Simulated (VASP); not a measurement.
Method: PBEsol GGA with spin-orbit coupling, VASP's PBE PAW potentials (set 64) (plane waves; VASP 6.6.1).

Input for VASP

**KPOINTS**
```
kpoints
0
gamma
  5 5 5
```

POSCAR:
```
K2Pt
1
    0.0000000000     3.7814650000     3.7814650000
    3.7814650000     0.0000000000     3.7814650000
    3.7814650000     3.7814650000     0.0000000000
K Pt
2 1
Direct
  0.7500000000   0.7500000000   0.7500000000
  0.2500000000   0.2500000000   0.2500000000
  0.0000000000   0.0000000000   0.0000000000
```

**INCAR**
```
! general
SYSTEM       =K2Pt
PREC         =Accurate
ENCUT        =300   ! plane-wave cut-off (eV)
LREAL        =.FALSE.   ! projection in real space or not
LASPH        =.TRUE.   ! aspherical one-centre terms

! electronic loop
EDIFF        =1E-6
NELM         =100   ! most electronic steps
ALGO         =Normal   ! blocked Davidson
LMAXMIX      =6

! smearing
ISMEAR       =0
SIGMA        =0.01   ! width (eV)

! functional
GGA          =PS
GGA_COMPAT   =.FALSE.

! spin
MAGMOM       =0.0 0.0 0.0 0.0 0.0 0.0 0.0 0.0 0.0
LSORBIT      =.TRUE.
LNONCOLLINEAR=.TRUE.

! ions
ISIF         =2

! output
LWAVE        =.FALSE.
LCHARG       =.FALSE.
LORBIT       =11   ! lm-projected
```

POTCAR, in this order: K_sv Pt (PBE.64 set). Program: vasp_ncl.

The run wrote:

### OSZICAR
```
       N       E                     dE             d eps       ncg     rms          rms(c)
DAV:   1     0.151739892792E+03    0.15174E+03   -0.97990E+03   720   0.902E+02
DAV:   2     0.245977260499E+01   -0.14928E+03   -0.14419E+03   880   0.286E+02
DAV:   3    -0.906537046016E+01   -0.11525E+02   -0.11441E+02  1064   0.667E+01
DAV:   4    -0.956621462393E+01   -0.50084E+00   -0.49846E+00  1012   0.123E+01
DAV:   5    -0.958991536751E+01   -0.23701E-01   -0.23698E-01  1016   0.215E+00    0.585E+00
DAV:   6    -0.907691297198E+01    0.51300E+00   -0.22933E+00   752   0.645E+00    0.566E+00
DAV:   7    -0.902227645367E+01    0.54637E-01   -0.27232E-01   960   0.264E+00    0.336E+00
DAV:   8    -0.899295570166E+01    0.29321E-01   -0.68673E-02   796   0.169E+00    0.138E+00
DAV:   9    -0.899582706896E+01   -0.28714E-02   -0.12215E-02  1084   0.505E-01    0.304E-01
DAV:  10    -0.899727545657E+01   -0.14484E-02   -0.24665E-03   748   0.327E-01    0.131E-01
DAV:  11    -0.899785170944E+01   -0.57625E-03   -0.14178E-03   848   0.175E-01    0.762E-02
DAV:  12    -0.899802124041E+01   -0.16953E-03   -0.15033E-04   768   0.647E-02    0.279E-02
DAV:  13    -0.899805559411E+01   -0.34354E-04   -0.70047E-05   760   0.436E-02    0.116E-02
DAV:  14    -0.899806394171E+01   -0.83476E-05   -0.17117E-05   776   0.198E-02    0.397E-03
DAV:  15    -0.899806434550E+01   -0.40379E-06   -0.11440E-06   752   0.573E-03
   1 F= -.89980643E+01 E0= -.89980643E+01  d E =-.509124E-14  mag=     0.0000     0.0000    -0.0000
```

OUTCAR:
```
------------------------ aborting loop because EDIFF is reached ----------------------------------------
  FORCE on cell =-STRESS in cart. coord.  units (eV):
  Direction    XX          YY          ZZ          XY          YZ          ZX
  --------------------------------------------------------------------------------------
  Total       -0.4656903     -0.4656903     -0.4656903      0.0000000     -0.0000000     -0.0000000
  in kB       -6.8991811     -6.8991811     -6.8991811      0.0000000     -0.0000000     -0.0000000
  external PRESSURE =      -6.8991811 kB  Pullay stress =       0.0000000 kB
  volume of cell :      108.15
      direct lattice vectors                 reciprocal lattice vectors
     0.000000000  3.781465000  3.781465000    -0.132223887  0.132223887  0.132223887
     3.781465000  0.000000000  3.781465000     0.132223887 -0.132223887  0.132223887
     3.781465000  3.781465000  0.000000000     0.132223887  0.132223887 -0.132223887
 POSITION                                       TOTAL-FORCE (eV/Angst)
 -----------------------------------------------------------------------------------
      5.67220      5.67220      5.67220        -0.000000     -0.000000      0.000000
      1.89073      1.89073      1.89073         0.000000      0.000000     -0.000000
      0.00000      0.00000      0.00000         0.000000     -0.000000      0.000000
 -----------------------------------------------------------------------------------
    total drift:                                0.000000      0.000000      0.000000
  FREE ENERGIE OF THE ION-ELECTRON SYSTEM (eV)
  ---------------------------------------------------
  free  energy   TOTEN  =        -8.9980643455 eV

  energy  without entropy=       -8.9980643455  energy(sigma->0) =       -8.99806435

 total charge

# of ion       s       p       d       tot
------------------------------------------
    1        1.968   5.541   0.045   7.554
    2        1.968   5.541   0.045   7.554
    3        0.813   0.012   8.345   9.170
--------------------------------------------------
tot          4.750  11.094   8.435  24.279

 magnetization (x)

# of ion       s       p       d       tot
------------------------------------------
    1        0.000  -0.000  -0.000  -0.000
    2        0.000  -0.000  -0.000  -0.000
    3        0.000  -0.000   0.000   0.000
--------------------------------------------------
tot          0.000  -0.000  -0.000  -0.000

 magnetization (y)

# of ion       s       p       d       tot
------------------------------------------
    1        0.000   0.000   0.000   0.000
    2        0.000   0.000   0.000   0.000
    3       -0.000  -0.000   0.000  -0.000
--------------------------------------------------
tot          0.000   0.000   0.000   0.000

 magnetization (z)

# of ion       s       p       d       tot
------------------------------------------
    1       -0.000   0.000   0.000   0.000
    2       -0.000   0.000   0.000   0.000
    3        0.000  -0.000   0.000   0.000
--------------------------------------------------
tot         -0.000   0.000   0.000   0.000

 Ion:    1  E_soc:     -0.0085298

 Ion:    2  E_soc:     -0.0085298

 Ion:    3  E_soc:     -0.4082451
```
(Selected blocks of OUTCAR.)

### OUTCAR
```
 val. band max:        0.6408006784   @ k =   0.4000   0.4000   0.0000

 cond. band min:       1.7654591852   @ k =   0.4000   0.0000   0.0000


 Fermi energy:         0.6904969206

 k-point     1 :       0.0000    0.0000    0.0000
  band No.  band energies     occupation
      1     -29.3145      1.00000
      2     -29.3145      1.00000
      3     -29.2471      1.00000
      4     -29.2471      1.00000
      5     -13.1575      1.00000
      6     -13.1575      1.00000
      7     -12.9398      1.00000
      8     -12.9398      1.00000
      9     -12.9005      1.00000
     10     -12.9005      1.00000
     11     -12.9005      1.00000
     12     -12.9005      1.00000
     13     -12.6714      1.00000
     14     -12.6714      1.00000
     15     -12.6714      1.00000
     16     -12.6714      1.00000
     17      -2.0410      1.00000
     18      -2.0410      1.00000
     19      -0.6347      1.00000
     20      -0.6347      1.00000
     21      -0.6347      1.00000
     22      -0.6347      1.00000
     23       0.5233      1.00000
     24       0.5233      1.00000
     25       0.5233      1.00000
     26       0.5233      1.00000
     27       0.6097      1.00000
     28       0.6097      1.00000
     29       3.3933      0.00000
     30       3.3933      0.00000
     31       3.9011      0.00000
     32       3.9011      0.00000
     33       3.9011      0.00000
     34       3.9011      0.00000
     35       5.7453      0.00000
     36       5.7453      0.00000

 k-point     2 :       0.2000    0.0000    0.0000
  band No.  band energies     occupation
      1     -29.3078      1.00000
      2     -29.3078      1.00000
      3     -29.2533      1.00000
      4     -29.2533      1.00000
      5     -13.1389      1.00000
      6     -13.1389      1.00000
      7     -12.9661      1.00000
      8     -12.9661      1.00000
      9     -12.8826      1.00000
     10     -12.8826      1.00000
     11     -12.8803      1.00000
     12     -12.8803      1.00000
...
```

At this cut-off the stress carries a Pulay error, which pulls relaxed volumes low.

The structure comes from a computed database's K2Pt entry (Fm-3m); how it stands against other phases isn't given here. The cell was not relaxed at this level. The run is one of a series of settings (GGA_COMPAT = .FALSE., LNONCOLLINEAR = .TRUE., LSORBIT = .TRUE., MAGMOM = 0.0 0.0 0.0 0.0 0.0 0.0 0.0 0.0 0.0, program vasp_ncl against the base run), some of them coarse on purpose.
